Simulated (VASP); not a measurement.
VASP runs on Pd$_{2}$SrGe$_{2}$ (space group I4/mmm) share one base input (LDA (Ceperley-Alder, Perdew-Zunger), plane waves, VASP's LDA PAW potentials (set 64)) and change the settings named in each case.

**POSCAR**
```
Sr(GePd)2
1
   -2.1897600000     2.1897600000     5.1145320000
    2.1897600000    -2.1897600000     5.1145320000
    2.1897600000     2.1897600000    -5.1145320000
Sr Ge Pd
1 2 2
Direct
  0.0000000000   0.0000000000   0.0000000000
  0.6297100000   0.6297100000   0.0000000000
  0.3702900000   0.3702900000   0.0000000000
  0.2500000000   0.7500000000   0.5000000000
  0.7500000000   0.2500000000   0.5000000000
```

**INCAR**
```
! general
SYSTEM =Sr(GePd)2
PREC   =Accurate
ENCUT  =300
LREAL  =F
LASPH  =T

! electronic loop
EDIFF  =1E-6
NELM   =100
ALGO   =Normal
LMAXMIX=4

! smearing
ISMEAR =0
SIGMA  =0.136

! ions
ISIF   =2

! output
LWAVE  =F
LCHARG =F
```

File KPOINTS:
```
Automatic mesh
0
Gamma
  7 7 7
0 0 0
```

POTCAR, in this order: Sr_sv Ge_d Pd (LDA.64 set). Program: vasp_std.

```
change                                                                                                                                                  E(σ→0) (eV/atom)  pressure (GPa)  −TS (eV)
------------------------------------------------------------------------------------------------------------------------------------------------------  ----------------  --------------  --------
base run                                                                                                                                                         -5.8073           -4.30   -0.0315
GGA = PS, POTCAR Sr_sv Ge_d Pd (PBE.64 set)                                                                                                                      -5.4645             ___       ___
GGA_COMPAT = .FALSE., LNONCOLLINEAR = .TRUE., LSORBIT = .TRUE., MAGMOM = 0.0 0.0 0.0 0.0 0.0 0.0 0.0 0.0 0.0 0.0 0.0 0.0 0.0 0.0 0.0, program vasp_ncl           -5.8441             ___       ___
KPOINTS 6×6×6 Γ-centred mesh                                                                                                                                     -5.8089           -4.47   -0.0289
```

Question: Fill in the missing entries.

Answer: 
- GGA_COMPAT = .FALSE., LNONCOLLINEAR = .TRUE., LSORBIT = .TRUE., MAGMOM = 0.0 0.0 0.0 0.0 0.0 0.0 0.0 0.0 0.0 0.0 0.0 0.0 0.0 0.0 0.0, program vasp_ncl, pressure (GPa): -4.31
- GGA_COMPAT = .FALSE., LNONCOLLINEAR = .TRUE., LSORBIT = .TRUE., MAGMOM = 0.0 0.0 0.0 0.0 0.0 0.0 0.0 0.0 0.0 0.0 0.0 0.0 0.0 0.0 0.0, program vasp_ncl, −TS (eV): -0.0318
- GGA = PS, POTCAR Sr_sv Ge_d Pd (PBE.64 set), pressure (GPa): -1.42
- GGA = PS, POTCAR Sr_sv Ge_d Pd (PBE.64 set), −TS (eV): -0.0314

Energies of different potentials or functionals have different zeros.  At 300 eV the pressure can carry a Pulay error.

Left out are runs that ran out of time, are held back, or changed the cell or the kind of run, fixed moments of cells without a moment, rows past the twelfth, gaps on odd meshes, pressures of charged cells and columns that move by less than the noise.

The structure comes from a computed database's Pd2SrGe2 entry; how it stands against other phases isn't given here. The cell was not relaxed at this level, its lattice was scaled by up to 2.5 %.
